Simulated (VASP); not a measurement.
Output of a VASP run:

File OSZICAR:
```
       N       E                     dE             d eps       ncg     rms          rms(c)
DAV:   1     0.212541577854E+03    0.21254E+03   -0.99117E+03   720   0.975E+02
DAV:   2     0.992930232135E+01   -0.20261E+03   -0.19597E+03   848   0.276E+02
DAV:   3    -0.780355450091E+01   -0.17733E+02   -0.17572E+02   912   0.907E+01
DAV:   4    -0.839007121344E+01   -0.58652E+00   -0.58617E+00   984   0.219E+01
DAV:   5    -0.840157476461E+01   -0.11504E-01   -0.11503E-01   936   0.237E+00    0.626E+00
DAV:   6    -0.847790914993E+01   -0.76334E-01   -0.95190E-01   832   0.539E+00    0.302E+00
DAV:   7    -0.856912132412E+01   -0.91212E-01   -0.18214E-01   824   0.253E+00    0.187E+00
DAV:   8    -0.858352511123E+01   -0.14404E-01   -0.33594E-02   820   0.954E-01    0.104E+00
DAV:   9    -0.858548920900E+01   -0.19641E-02   -0.48936E-03   836   0.547E-01    0.358E-01
DAV:  10    -0.858680882368E+01   -0.13196E-02   -0.14759E-03   804   0.297E-01    0.873E-02
DAV:  11    -0.858698667323E+01   -0.17785E-03   -0.14893E-04   832   0.822E-02    0.441E-02
DAV:  12    -0.858704172729E+01   -0.55054E-04   -0.36412E-05   808   0.394E-02    0.294E-02
DAV:  13    -0.858707300718E+01   -0.31280E-04   -0.33320E-05   800   0.328E-02    0.843E-03
DAV:  14    -0.858707544824E+01   -0.24411E-05   -0.46107E-06   864   0.165E-02    0.359E-03
DAV:  15    -0.858707568807E+01   -0.23983E-06   -0.29617E-07   532   0.479E-03
   1 F= -.85870757E+01 E0= -.85870757E+01  d E =-.146273E-15  mag=     0.0000
```

### OUTCAR
```
------------------------ aborting loop because EDIFF is reached ----------------------------------------
  FORCE on cell =-STRESS in cart. coord.  units (eV):
  Direction    XX          YY          ZZ          XY          YZ          ZX
  --------------------------------------------------------------------------------------
  Total       -0.0765244     -0.0765244     -0.1042251      0.0000000     -0.0000000      0.0000000
  in kB       -0.9191667     -0.9191670     -1.2518915      0.0000000     -0.0000000      0.0000000
  external PRESSURE =      -1.0300751 kB  Pullay stress =       0.0000000 kB
  volume of cell :      133.39
      direct lattice vectors                 reciprocal lattice vectors
     2.325600000 -4.028058000  0.000000000     0.214998280 -0.124129295  0.000000000
     2.325600000  4.028058000  0.000000000     0.214998280  0.124129295  0.000000000
     0.000000000  0.000000000  7.119600000     0.000000000  0.000000000  0.140457329
  FREE ENERGIE OF THE ION-ELECTRON SYSTEM (eV)
  ---------------------------------------------------
  free  energy   TOTEN  =        -8.5870756881 eV

  energy  without entropy=       -8.5870756881  energy(sigma->0) =       -8.58707569
```
(Selected blocks of OUTCAR.)

### POSCAR
```
PbI2
1
    2.3256000000    -4.0280580000     0.0000000000
    2.3256000000     4.0280580000     0.0000000000
    0.0000000000     0.0000000000     7.1196000000
Pb I
1 2
Direct
  0.0000000000   0.0000000000   0.0000000000
  0.3333330000   0.6666670000   0.2680000000
  0.6666670000   0.3333330000   0.7320000000
```

**Question.** Write an INCAR and KPOINTS that could have produced this output.

**Answer.** This is not unique; one that fits is the input of the run itself, PBE GGA, plane waves, VASP's PBE PAW potentials (set 64).

**INCAR**
```
SYSTEM = PbI2
PREC = Accurate; ENCUT = 400; LREAL = .False.
LASPH = .True.
EDIFF = 1E-6; NELM = 100; ALGO = Normal
LMAXMIX = 4
ISMEAR = 0; SIGMA = 0.05
GGA = PE
MAGMOM = 1.0 1.0 1.0
ISPIN = 2
ISIF = 2
LWAVE = .False.; LCHARG = .False.
```

KPOINTS:
```
Automatic mesh
0
Gamma
4 4 3
0 0 0
```

POTCAR, in this order: Pb_d I (PBE.64 set). Program: vasp_std.

The compound is PbI2 in the 1T layered structure. The cell was not relaxed at this level.
